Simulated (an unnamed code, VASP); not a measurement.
## HgTe: VASP beside the unnamed code

Aim: how closely do two programs agree when they are given the same cell, functional and k mesh? The cell is generated by rule, not measured, and may not be a known phase. The cell is taken from a series of runs on this material, whose earlier steps may have relaxed, scaled, displaced or heated it; both programs get it as it stands.

Method: plane waves, with VASP 6.6.1 beside it; PBEsol, in the unnamed code.

The structure was built from a prototype and need not be the compound's stable phase.

## 1. The starting structure

Symmetry: Pm-3m, No. 221, cubic system. Conventional cell: a = 3.715 Å, b = 3.715 Å, c = 3.715 Å, α = 90.00°, β = 90.00°, γ = 90.00°. Nearest to Hg lie 8 Te at 3.22 Å. Te has 8 Hg at 3.22 Å nearest. Farther neighbours and most contacts between anions are not listed.

As a file:

```
Hg Te
1.0
     3.71468    0.00000    0.00000
     0.00000    3.71468    0.00000
     0.00000    0.00000    3.71468
Hg Te
1 1
Cartesian
  0.0000 0.0000 0.0000
  1.8573 1.8573 1.8573
```

## 2. VASP: zone-centre phonons, PBEsol

Second derivatives magnify differences that forces hide, and they need a tight electronic threshold.

Lines of VASP's logs that name or quote its potential files are left out.

INCAR reads:

```
SYSTEM = HgTe
PREC = Accurate
ENCUT = 500
EDIFF = 1E-08
NELM = 120
ISMEAR = 1
SIGMA = 0.15
LREAL = .FALSE.
ALGO = Normal
GGA = PS
NBANDS = 15
LORBIT = 11
LWAVE = .FALSE.
LCHARG = .FALSE.
ISIF = 2
IBRION = 8
LASPH = .TRUE.
GGA_COMPAT = .FALSE.
KPAR = 2
```

POSCAR reads:

```
HgTe
1.0
    3.7146769070      0.0000000000      0.0000000000
    0.0000000000      3.7146769070      0.0000000000
    0.0000000000      0.0000000000      3.7146769070
Hg Te
1 1
Direct
    0.0000000000      0.0000000000      0.0000000000
    0.5000000000      0.5000000000      0.5000000000
```

KPOINTS reads:

```
Automatic mesh
0
Gamma
12 12 12
0 0 0
```

Potentials, in the order of the species: Hg and Te (PBE family, release 64).

The run is started by

```bash
$ mpirun -np 2 vasp_std
```

Numbers of over 12 decimals in the logs are rounded to 6 here.

Output:

```text
[banner, memory and clock lines left out]
running    2 mpi-ranks, on    1 nodes
 distrk:  each k-point on    1 cores,    2 groups
 distr:  one band on    1 cores,    1 groups

 POSCAR found type information on POSCAR HgTe
 POSCAR found :  2 types and       2 ions
|                                                                             |
|               ----> ADVICE to this user running VASP <----                  |
|                                                                             |
|     You enforced a specific xc type in the INCAR file but a different       |
|     [... a line on the potential file left out ...]
|     I HOPE YOU KNOW WHAT YOU ARE DOING!                                     |
|                                                                             |

 LDA part: xc-table for (Slater+PW92), standard interpolation
 POSCAR, INCAR and KPOINTS ok, starting setup
 FFT: planning ... GRIDC
 FFT: planning ... GRID_SOFT
 FFT: planning ... GRID
 WAVECAR not read
 entering main loop
       N       E                     dE             d eps       ncg     rms          rms(c)
DAV:   1     0.101034055542E+03    0.10103E+03   -0.81995E+03  2584   0.104E+03
DAV:   2    -0.580575868586E+00   -0.10161E+03   -0.94816E+02  2940   0.240E+02
DAV:   3    -0.379170596133E+01   -0.32111E+01   -0.31964E+01  3157   0.437E+01
DAV:   4    -0.381118181790E+01   -0.19476E-01   -0.19474E-01  3090   0.332E+00
DAV:   5    -0.381149063633E+01   -0.30882E-03   -0.30882E-03  3255   0.398E-01    0.812E+00
DAV:   6    -0.369754118341E+01    0.11395E+00   -0.26287E-01  2982   0.689E+00    0.575E+00
DAV:   7    -0.369280355465E+01    0.47376E-02   -0.36740E-02  2856   0.148E+00    0.174E+00
DAV:   8    -0.369186704901E+01    0.93651E-03   -0.40959E-03  2877   0.812E-01    0.195E-01
DAV:   9    -0.369184517788E+01    0.21871E-04   -0.25730E-04  3157   0.175E-01    0.573E-02
DAV:  10    -0.369185442498E+01   -0.92471E-05   -0.16864E-05  3101   0.376E-02    0.308E-02
DAV:  11    -0.369185828585E+01   -0.38609E-05   -0.30363E-06  3017   0.161E-02    0.175E-03
DAV:  12    -0.369185829245E+01   -0.65975E-08   -0.65831E-08  3163   0.260E-03
   1 F= -.36918583E+01 E0= -.36921049E+01  d E =0.739820E-03
 Linear response reoptimize wavefunctions to high precision
DAV:   1    -0.369185827960E+01    0.12845E-07   -0.14487E-08  3101   0.125E-03
DAV:   2    -0.369185827963E+01   -0.31605E-10   -0.85570E-11  1834   0.766E-05
 Linear response DOF=           2
 Linear response progress:
  Degree of freedom:   1/  2
       N       E                     dE             d eps       ncg     rms          rms(c)
RMM:   1    -0.376795660767E+00   -0.37680E+00   -0.14972E-01  9333   0.271E+00
RMM:   2    -0.376078831074E+00    0.71683E-03   -0.11331E-03  9119   0.229E-01    0.596E-02
RMM:   3    -0.375624666146E+00    0.45416E-03   -0.30329E-05  9695   0.355E-02    0.341E-02
RMM:   4    -0.375209933155E+00    0.41473E-03   -0.14271E-05  9367   0.233E-02    0.959E-03
RMM:   5    -0.375126608985E+00    0.83324E-04   -0.59310E-07  9910   0.527E-03    0.129E-03
RMM:   6    -0.375136415832E+00   -0.98068E-05   -0.85451E-09 10129   0.631E-04    0.250E-04
RMM:   7    -0.375135242391E+00    0.11734E-05   -0.40844E-09 10073   0.297E-04    0.676E-05
RMM:   8    -0.375135147758E+00    0.94632E-07   -0.25692E-09 10060   0.851E-05    0.217E-05
RMM:   9    -0.375135153801E+00   -0.60429E-08   -0.29875E-09 10241   0.593E-05    0.313E-06
 first order change of Fermi-energy   0.19551E-03
 force on displaced ion       1 direction 1 :  -1.202   0.000  -0.000
 Linear response progress:
  Degree of freedom:   2/  2
       N       E                     dE             d eps       ncg     rms          rms(c)
RMM:   1    -0.426079458614E-01   -0.42608E-01    0.40537E-02 13237   0.865E-01
RMM:   2    -0.428399104055E-01   -0.23196E-03   -0.94654E-04  9181   0.187E-01    0.479E-02
RMM:   3    -0.427739489329E-01    0.65961E-04   -0.21688E-05  9220   0.280E-02    0.330E-02
RMM:   4    -0.426668768573E-01    0.10707E-03   -0.46341E-06  9234   0.137E-02    0.220E-03
RMM:   5    -0.426734852994E-01   -0.66084E-05   -0.16697E-07  9455   0.243E-03    0.262E-03
RMM:   6    -0.426724778376E-01    0.10075E-05   -0.22481E-08  9474   0.102E-03    0.347E-04
RMM:   7    -0.426733769214E-01   -0.89908E-06   -0.20740E-09  9420   0.136E-04    0.162E-04
RMM:   8    -0.426735857068E-01   -0.20879E-06    0.70206E-09  9698   0.636E-05    0.316E-05
RMM:   9    -0.426735807120E-01    0.49948E-08    0.12672E-08  9777   0.317E-05    0.372E-06
 first order change of Fermi-energy  -0.14114E-03
 force on displaced ion       2 direction 1 :  -1.200   0.000  -0.000
 Linear response finished
```

Hardware: 2 MPI ranks of Intel Xeon Platinum 8259CL at 2.50GHz (Skylake/Cascade Lake), shared host.

Parts of OUTCAR (step 2):

```text
ion  position               nearest neighbor table
   1  0.000  0.000  0.000-   2 3.22   2 3.22   2 3.22   2 3.22   2 3.22   2 3.22   2 3.22   2 3.22

  LATTYP: Found a simple cubic cell.
 ALAT       =     3.7146769070

 Subroutine GETGRP returns: Found 48 space group operations
 (whereof 48 operations were pure point group operations)

The static configuration has the point symmetry O_h .

 Found     84 irreducible k-points:

   k-points           NKPTS =     84   k-points in BZ     NKDIM =     84   number of bands    NBANDS=     15

   dimension x,y,z NGX =    28 NGY =   28 NGZ =   28
   dimension x,y,z NGXF=    56 NGYF=   56 NGZF=   56

   ENCUT  =  500.0 eV  36.75 Ry    6.06 a.u.   6.77  6.77  6.77*2*pi/ulx,y,z

   NELECT =      18.0000    total number of electrons

 k-points in reciprocal lattice and weights: Automatic mesh
   0.00000000  0.00000000  0.00000000       0.001
   0.08333333  0.00000000  0.00000000       0.003
   0.16666667  0.00000000  0.00000000       0.003
   0.25000000  0.00000000  0.00000000       0.003
   0.33333333  0.00000000  0.00000000       0.003
   0.41666667  0.00000000  0.00000000       0.003
   0.50000000  0.00000000  0.00000000       0.002
   0.08333333  0.08333333  0.00000000       0.007
   0.16666667  0.08333333  0.00000000       0.014
[...]
0.50000000  0.50000000  0.41666667       0.003
   0.50000000  0.50000000  0.50000000       0.001

 average (electrostatic) potential at core
       1 -37.4289       2 -89.1751

  Total        0.0548455      0.0548455      0.0548455     -0.0000000     -0.0000000      0.0000000
  in kB        1.7143078      1.7143078      1.7143078     -0.0000000     -0.0000000      0.0000000
  external PRESSURE =       1.7143078 kB  Pullay stress =       0.0000000 kB

  energy-cutoff  :      500.00
  volume of cell :       51.26
      direct lattice vectors                 reciprocal lattice vectors
     3.714676907  0.000000000  0.000000000     0.269202417  0.000000000  0.000000000
     0.000000000  3.714676907  0.000000000     0.000000000  0.269202417  0.000000000
     0.000000000  0.000000000  3.714676907     0.000000000  0.000000000  0.269202417

 POSITION                                       TOTAL-FORCE (eV/Angst)
 -----------------------------------------------------------------------------------
      0.00000      0.00000      0.00000         0.000000      0.000000      0.000000
      1.85734      1.85734      1.85734         0.000000      0.000000      0.000000
 -----------------------------------------------------------------------------------
    total drift:                               -0.000000      0.000000     -0.000000

 Eigenvectors and eigenvalues of the dynamical matrix
 ----------------------------------------------------

   1 f  =    1.939731 THz    12.187686 2PiTHz   64.702447 cm-1     8.022077 meV
             X         Y         Z           dx          dy          dz
      0.000000  0.000000  0.000000     0.000000    0.000000   -0.623785
      1.857338  1.857338  1.857338    -0.000000    0.000000    0.781596

   2 f  =    1.939731 THz    12.187686 2PiTHz   64.702447 cm-1     8.022077 meV
             X         Y         Z           dx          dy          dz
      0.000000  0.000000  0.000000    -0.576186   -0.238992    0.000000
      1.857338  1.857338  1.857338     0.721956    0.299455    0.000000

   3 f  =    1.939731 THz    12.187686 2PiTHz   64.702447 cm-1     8.022077 meV
             X         Y         Z           dx          dy          dz
      0.000000  0.000000  0.000000     0.238992   -0.576186   -0.000000
      1.857338  1.857338  1.857338    -0.299455    0.721956   -0.000000

   4 f/i=    0.000613 THz     0.003849 2PiTHz    0.020435 cm-1     0.002534 meV
             X         Y         Z           dx          dy          dz
      0.000000  0.000000  0.000000     0.527690    0.232337   -0.527690
      1.857338  1.857338  1.857338     0.421144    0.185426   -0.421144

   5 f/i=    0.000613 THz     0.003849 2PiTHz    0.020435 cm-1     0.002534 meV
             X         Y         Z           dx          dy          dz
      0.000000  0.000000  0.000000     0.552672   -0.000000    0.552672
      1.857338  1.857338  1.857338     0.441082   -0.000000    0.441082

   6 f/i=    0.000613 THz     0.003849 2PiTHz    0.020435 cm-1     0.002534 meV
             X         Y         Z           dx          dy          dz
      0.000000  0.000000  0.000000    -0.164287    0.746266    0.164287
      1.857338  1.857338  1.857338    -0.131116    0.595587    0.131116

 ELASTIC MODULI CONTR FROM IONIC RELAXATION (kBar)
 Direction    XX          YY          ZZ          XY          YZ          ZX
 --------------------------------------------------------------------------------
 XX           0.0000      0.0000      0.0000      0.0000      0.0000      0.0000
 YY           0.0000      0.0000      0.0000      0.0000      0.0000      0.0000
 ZZ           0.0000      0.0000      0.0000      0.0000      0.0000      0.0000
 XY           0.0000      0.0000      0.0000      0.0000      0.0000      0.0000
 YZ           0.0000      0.0000      0.0000      0.0000      0.0000      0.0000
 ZX           0.0000      0.0000      0.0000      0.0000      0.0000      0.0000
 --------------------------------------------------------------------------------
```

## 3. The unnamed code: zone-centre phonons, PBEsol

The unnamed code runs on its default PAW (the set named soft_2) files.

The same cell, functional, mesh and smearing now go to the unnamed code, which takes its cutoff from its data sets.

input.yaml reads:

```yaml
crystal:
  lattice:
    - [3.714676907, 0.0, 0.0]
    - [0.0, 3.714676907, 0.0]
    - [0.0, 0.0, 3.714676907]
  atoms:
    - { symbol: Hg, position: [0.0, 0.0, 0.0] }
    - { symbol: Te, position: [0.5, 0.5, 0.5] }
kpoints:
  mp_grid: { grid: [12, 12, 12] }
hamiltonian:
  xc: pbesol
scf:
  occupations: { method: methfessel_paxton, width: 0.15 }
output:
  eigenvalues: true
phonons:
  method: dfpt
```

The run is started by

```bash
$ dft run input.yaml --threads 4 --pin off --max-ram 7168MiB --backend cpu --events-out ev --progress --plain --runs-dir out
```

Output:

```text
Engine: dft, aarch64-unknown-linux-gnu
Pseudopotentials: kind: paw
Pseudopotential: Hg, paw, valence charge 20, recommended cutoff 420 eV (normal), Hg.paw
Pseudopotential: Te, paw, valence charge 16, recommended cutoff 420 eV (normal), Te.paw
Functional definition: PBEsol
  exchange = pbesol_x
  correlation = pbesol_c
Crystal: 2 atoms, lattice volume = 51.258 Å³
Basis set: ecut = 420 eV, 1021 PW (Γ), exchange–correlation on 50×50×50 points (8 copies of the dense FFT grid, shifted against one another)
Bands: 22, of which v1, the nominal top of the filled ones, is band 18 counted from 1 (17 counted from 0)
Symmetry: 48 space group operations
k-points: 196 of 1728 (irreducible under 8 space group operations, time reversal used)
Non-local potential: Hg, projectors of the file, l = 0: 3, l = 1: 2, l = 2: 2, l = 3: 1
Non-local potential: Te, projectors of the file, l = 0: 2, l = 1: 2, l = 2: 2, l = 3: 2
PAW form: soft (Blöchl's): semilocal exchange-correlation on the pseudo side does not see the compensation charge
PAW frozen core: Hg, regenerated for the run's functional, and the local potential with it (the file was generated under x = pbe(κ = 0.804, μ = 0.219515), c = pbe(β = 0.066725))
PAW frozen core: Te, regenerated for the run's functional, and the local potential with it (the file was generated under x = pbe(κ = 0.804, μ = 0.219515), c = pbe(β = 0.066725))
PAW one-centre angular grid: Hg, 590 points (default); XC on 64 Gauss nodes
PAW one-centre angular grid: Te, 590 points (default); XC on 64 Gauss nodes
Initial density: superposition of atomic densities (neutral atoms: chi_scale 0, normalization atom), corrected by the library's trained network
Initial wavefunctions: pseudopotential atomic-orbital guess
Functional: x = pbesol(κ = 0.804, μ = 0.123457), c = pbesol(β = 0.046)
SCF iter   1: F=—  HF=-20569.127322 eV  |F-HF|=—  |Δ(HF+E_count)|=         —  Δρ=2.81e-3  dr2=3.74e-3  ethr=1.77e-3  ⟨swp⟩=5.5  Hψ=18751  notcnv=0
preconditioner: auto → Kerker (q_TF=auto, 2.572 Å⁻¹)  [metal: Δε(μ)=0.021 eV  Ē_g=10.200 eV  σ=0.150 eV  W_gap=0.12  n_scr=18 (ndim 8)  ℏωp=22.0 eV  f_vac=0.000  D(μ)=1.35/eV (n_scr^D=6)]
SCF iter   2: F=—  HF=-20569.126004 eV  |F-HF|=—  |Δ(HF+E_count)|=   1.32e-3  S|Δr|=    0.00e0  Δρ=1.18e-3  dr2=6.30e-4  ethr=1.04e-5  ⟨swp⟩=3.0  Hψ=10563  notcnv=0
SCF iter   3: F=—  HF=-20569.125845 eV  |F-HF|=—  |Δ(HF+E_count)|=   1.60e-4  S|Δr|=    0.00e0  Δρ=3.63e-4  dr2=3.77e-5  ethr=1.75e-6  ⟨swp⟩=2.5  Hψ=7058  notcnv=0
SCF iter   4: F=—  HF=-20569.125849 eV  |F-HF|=—  |Δ(HF+E_count)|=   4.50e-6  S|Δr|=    0.00e0  Δρ=5.21e-5  dr2=1.04e-6  ethr=1.05e-7  ⟨swp⟩=2.0  Hψ=7590  notcnv=0
SCF iter   5: F=—  HF=-20569.125853 eV  |F-HF|=—  |Δ(HF+E_count)|=   3.49e-6  S|Δr|=    0.00e0  Δρ=2.22e-5  dr2=2.72e-7  ethr=2.90e-9  ⟨swp⟩=2.0  Hψ=5871  notcnv=0
SCF iter   6: F=—  HF=-20569.125853 eV  |F-HF|=—  |Δ(HF+E_count)|=   4.77e-9  S|Δr|=    0.00e0  Δρ=5.52e-6  dr2=1.67e-8  ethr=7.56e-10  ⟨swp⟩=2.0  Hψ=6003  notcnv=0
SCF iter   7: F=—  HF=-20569.125853 eV  |F-HF|=—  |Δ(HF+E_count)|=   2.87e-9  S|Δr|=    0.00e0  Δρ=1.26e-6  dr2=6.95e-10  ethr=4.63e-11  ⟨swp⟩=2.9  Hψ=8185  notcnv=0
SCF iter   8: F=—  HF=-20569.125853 eV  |F-HF|=—  |Δ(HF+E_count)|=  5.82e-11  S|Δr|=    0.00e0  Δρ=2.30e-7  dr2=3.47e-11  ethr=1.93e-12  ⟨swp⟩=2.0  Hψ=6341  notcnv=0
SCF iter   9: F=-20569.125853 eV  HF=-20569.125853 eV  |F-HF|=0.00e0  |Δ(HF+E_count)|=  7.28e-12  S|Δr|=    0.00e0  Δρ=2.72e-8  dr2=4.82e-13  ethr=1.00e-12  ⟨swp⟩=6.1  Hψ=19295  notcnv=0
SCF 1 converged in 9 iterations: F = -20569.125853 eV  dr2 = 4.82e-13
  greatest PAW one-centre occupation: 1.000 electrons in one spin orbital (limit 2), on the Hg atom at site 0 (counted from 0), in its partial waves of l = 0
DFPT response loops at Γ: preconditioner auto → Kerker (q_TF=auto, 2.572 Å⁻¹) (partly filled bands, converged f_vac=0.000); β = 1.00, the filter's whole step (`scf.mixing.beta` (0.50) is not read by the response loops under this deck's `scf.mixing.preconditioner`; to damp them name `kerker` or `kerker_dos`, under which they read `scf.mixing.beta`, and type it under 1.00, their step now; both keys bind the ground state too); Broyden in place of MSR1
SCF converged after 9 iterations
Stability not checked: this state was not tested for a lower state beside it, because cold or Methfessel-Paxton smearing, or corrected tetrahedra, fill the levels in a way that the test cannot read (fill_not_monotonic; see scf.lower_state_search)
Free energy (F): -20569.125853 eV
Harris-Foulkes:  -20569.125853 eV  (|F-HF|=0.00e0)
Internal energy: -20569.126691 eV  (E = F + TS)
E sigma→0 (E₀):  -20569.126062 eV
Entropy (-TS):   0.000839 eV (0.419 meV/atom)
Fermi energy:    12.775975 eV
--- Per-component energies (eV) ---
  E_band       = -619.293200
  E_kinetic    = 785.279465
  E_local      = -3604.086926  (includes V_loc(G=0)·N_el)
  E_nonlocal   = -231.525324
  E_hartree    = 1810.756539
  E_xc         = -342.488021
  E_vxc        = -366.046677  (∫ρ·V_xc dr)
  E_paw        = -14385.475757  (= ΣΔE_a)
  E_vpaw       = -824.427503  (= ΣTr[D̂ρ^β])
  E_aug_tail   = 0.000705  (compensation charges beyond the density's cutoff)
  E_ewald      = -4602.290839
  E_core_change = 0.703466  (= ΣΔE_core)
  E_smearing   = 0.000839  (= −TS)
  E_closure    = -0.000000  (closes the sum)
  Σ components = -20569.125853   (vs F -20569.125853, Δ=0.00e0)
--- Band table (eV; the first three rows and the last of 196) ---
  k-point 0: bands = [... 14 lower, 6.5572, 10.7277, 11.7775, 11.7775, 11.7775, 18.4281, 18.4281, 22.9161]
  k-point 1: bands = [... 14 lower, 6.5585, 10.0609, 11.8724, 11.8724, 12.2928, 18.4366, 18.7512, 22.4022]
  k-point 2: bands = [... 14 lower, 6.5620, 9.0383, 12.1418, 12.1418, 12.9554, 18.4610, 19.4428, 21.5121]
  k-point 195: bands = [... 14 lower, 6.8403, 11.2522, 11.2522, 11.2522, 11.7147, 13.7642, 13.7642, 13.7642]
--- Phonons (Γ-DFPT): 2 representative perturbations + reference, on 196 of 1728 k-points (Σ response iterations 6) ---
  k mesh reduced under 8 symmetry operations, with k and −k counted as one. Each operation leaves every solved perturbation unchanged. A smaller set is not used because it would not reduce the number of displacements times k-points to solve
  ASR residual: 7.019e-5 → 0.000e0 eV/Å²; symmetrization residual: 3.922e-5 eV/Å²
  ASR residual per site (eV/Å²): 2.11e-5 7.02e-5
  Γ frequencies (cm⁻¹): 0.00 0.00 0.00 63.43 63.43 63.43
  non-analytic LO–TO correction: not included (Born effective charges unavailable; polar crystals: no LO–TO splitting at Γ)
```

The job ended after 15 s (4 threads of Arm Neoverse V2, shared host).

## 4. Comparison

Known differences besides the potentials themselves: the data sets hold 36 valence electrons in the unnamed code (on its default PAW (the set named soft_2) files) and 18 in VASP; the cutoff is 420 eV in the unnamed code and 500 eV in VASP; the unnamed code makes its cores anew for this functional, VASP keeps those of its PBE data sets. Total energies have different zeros and are not compared.

The two programs side by side:

| quantity | unnamed code | VASP | difference |
| --- | --- | --- | --- |
| optical mode 1 to 3 (cm⁻¹) | 63.4 | 64.7 | -1.97 % |

Modes are paired by rising frequency, not by their patterns, so a pair may set unlike modes beside each other; they are those without the splitting of longitudinal modes.

## 5. Outcome

```yaml
r_m_s_difference_of_the_optical_zone_centre_modes_each_program_s_sorted_by_frequency_zone_centre_phonons_pbesol: 1.3 cm⁻¹
difference_in_optical_mode_1_to_3_zone_centre_phonons_pbesol: -2.0 %
```

The r.m.s. difference of the optical zone-centre modes, each program's sorted by frequency is 1.3 cm⁻¹ (zone-centre phonons, PBEsol). The data sets hold unlike numbers of valence electrons (36 in the unnamed code and 18 in VASP), so part of the differences may come from the potentials. Among the rows given in per cent, the largest difference of the zone-centre phonons, PBEsol pair is in optical mode 1 to 3, -2.0 %. Such differences can come from data sets, numerical settings and the points named under the comparisons, not from the functional's error against experiment.

[Lines on the potential files, build, host, timing and source positions are cut from VASP's logs without a mark.]

[Logs are printed without paths, hosts, clocks, repeated set-up lines and the standing remarks that a program may print on its own settings, such as how far it seeks lower states.]

[Hosts, paths, dates, database ids (printed as entryN), source tags and the programs' standing remarks are cut or masked in the printed files.]

[VASP runs that did not converge can be left out without a line of their own.]
